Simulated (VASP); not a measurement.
```
CELL_PARAMETERS angstrom
      4.54169     0.00000     0.00000
      0.00000     2.90820     0.00000
      0.00000     0.00000     4.86885
ATOMIC_POSITIONS crystal
  Ti 0.25000 0.00000 0.82019
  Ti 0.75000 0.00000 0.17981
  Au 0.25000 0.50000 0.32411
  Au 0.75000 0.50000 0.67589
```

Level of theory: PBEsol GGA, VASP's PBE PAW potentials (set 64) (plane waves; VASP 6.6.1). Settings: 300 eV cut-off, 5×7×4 Γ-centred mesh, Fermi-Dirac smearing of 0.050 eV, potentials Ti_sv Au.

At this cut-off the stress carries a Pulay error, which pulls relaxed volumes low. The run starts ferromagnetic, with 1 μB on each Ti. Antiferromagnetic order, which TiAu shows at low temperature, wasn't tried here.

**Question.** The ions, cell shape and volume are relaxed. Predict the relaxed structure.

**Answer.** 
```
CELL_PARAMETERS angstrom
      4.56419     0.00000     0.00000
      0.00000     2.93005     0.00000
      0.00000     0.00000     4.86599
ATOMIC_POSITIONS crystal
  Ti 0.25000 0.00000 0.81273
  Ti 0.75000 0.00000 0.18727
  Au 0.25000 0.50000 0.31944
  Au 0.75000 0.50000 0.68056
```
Space group Pmma (51), at a tolerance of 0.03 Å. The cell ends with 1.22 μB, on the sites 0.48 0.48 0.01 0.01 μB.

**Question.** How do energy and volume change from the first to the last step?

**Answer.** The energy (σ→0) changes by -3.0 meV/atom and the volume by +1.2 %, in 13 ionic steps.

The structure comes from a computed database's TiAu entry (Pmma); how it stands against other phases isn't given here. This run relaxes it. Symmetry was kept, so distortions that lower it aren't found. The k-mesh is coarse (spacing up to 0.32 per Å, 2π included), so the numbers may not be converged in it. The run is one of a series of settings (EDIFFG = -0.01, IBRION = 2, ISIF = 3, NSW = 50 against the base run), some of them coarse on purpose.
